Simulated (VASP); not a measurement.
Consider the following.

```
CELL_PARAMETERS angstrom
      0.00000     2.35978     2.35978
      2.35978     0.00000     2.35978
      2.35978     2.35978     0.00000
ATOMIC_POSITIONS crystal
  Ca 0.00000 0.00000 0.00000
  O  0.50000 0.50000 0.50000
```

Computed with LDA (Ceperley-Alder, Perdew-Zunger), VASP's LDA PAW potentials (set 64) (plane waves; VASP). Settings: 600 eV cut-off, 12×12×12 Γ-centred mesh, Gaussian smearing of 0.050 eV, potentials Ca_sv O.

Each row applies one change to this cell, which was relaxed at other settings and keeps the small stress of the first row; at a fixed cut-off the stress holds a Pulay part, so it need not integrate to ΔE exactly. Stress is in GPa, positive when the cell is compressed; gaps are those on the k-mesh, and 0.00 means metallic.

```
change                      ΔE (meV/atom)    σxx    σyy    σzz  largest shear component, with its sign (GPa)  gap (eV)
--------------------------  -------------  -----  -----  -----  --------------------------------------------  --------
none                                  0.0  -0.13  -0.13  -0.13                                          0.00      3.43
shear strain γ_xy = +0.5 %            0.1  -0.13  -0.13  -0.13                                         -0.40      3.42
shear strain γ_xy = -0.5 %            0.1  -0.13  -0.13  -0.13                                          0.40      3.42
shear strain γ_xy = +1.0 %            0.3  -0.13  -0.13  -0.14                                         -0.79      3.41
shear strain γ_xy = -1.0 %            0.3  -0.13  -0.13  -0.14                                          0.79      3.41
shear strain γ_xy = +1.5 %            0.7  -0.12  -0.12  -0.15                                         -1.19      3.40
shear strain γ_xy = -1.5 %            0.7  -0.12  -0.12  -0.15                                          1.19      3.40
shear strain γ_xy = +2.0 %            1.3  -0.12  -0.12  -0.16                                         -1.58      3.39
shear strain γ_xy = -2.0 %            1.3  -0.12  -0.12  -0.16                                          1.58      3.39
shear strain γ_xy = +2.5 %            2.0  -0.11  -0.11  -0.17                                         -1.98      3.38
shear strain γ_xy = -2.5 %            2.0  -0.11  -0.11  -0.17                                          1.98      3.38
shear strain γ_xy = +3.0 %            2.9  -0.10  -0.10  -0.19                                         -2.37      3.37
shear strain γ_xy = -3.0 %            2.9  -0.10  -0.10  -0.19                                          2.37      3.37
```

Failed runs are left out, and for metals the shear rows, which the mesh's noise covers.

The compound is CaO in the rock salt structure.
